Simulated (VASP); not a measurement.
## BeAlO: single point with r2SCAN

Crystal: BeAlO.

```
CELL_PARAMETERS angstrom
3.08960 0.02071 0.01536
0.02066 3.07439 0.02373
0.03255 0.05041 6.67487
ATOMIC_POSITIONS crystal
Al 0.05514 0.53743 0.07881
Al 0.47383 0.03947 0.90736
O 0.02624 0.95466 0.89828
O 0.50738 0.48438 0.05799
Be 0.91679 0.96489 0.30003
Be 0.51680 0.47265 0.69342
```

The cell was built by a generator and needn't be a form met in nature.

| Item | Value |
| --- | --- |
| Program | VASP 6.6.1 |
| Task | single point |
| Functional | r2SCAN |
| Potentials or basis | VASP PAW PBE potentials, release 64 (Al, O, Be) |
| Cutoff | 520 eV |
| k mesh | 6 × 6 × 3, shifted |
| Occupations | gaussian, width 0.013 eV |
| Spin | no spin polarisation |

The pressure is 96.5 GPa. The largest force is 17.587 eV/Å and the band gap on the k mesh is none (metal or under the smearing width). The valence electrons inside the program's atomic spheres are Al 1.17, 1.20; O 5.50, 5.55; Be 1.00, 1.05.

Forces in eV/Å, atoms in the order of the input:
```
Al  -16.552  -0.324   5.934
Al   16.779  -0.632  -2.018
O   -15.810  -1.830  -0.185
O    15.575  -0.742  -1.272
Be   -0.604   1.401   5.817
Be    0.613   2.127  -8.277
```

Stress tensor (GPa, compression positive):
```
175.97   2.50 -10.11
  2.50  45.65  -0.53
-10.11  -0.53  68.01
```

Levels at points of the mesh, in eV from the Fermi level:
```tsv
k point	band 9	band 10	band 11	band 12	band 13	band 14
(0.08, 0.00, 0.00)	-5.85	-1.84	-1.26	2.77	4.33	4.68
```

It took 110 s on 1 thread of AMD EPYC 9R45 (Zen 5), with other jobs on the host, peak memory 0.17 GiB.

Caveat: the pressure on the cell as given is tens of GPa; the PAW data sets were made with another functional, which shifts forces and pressure a little; tetrahedron occupations give inexact forces and stress in metals.
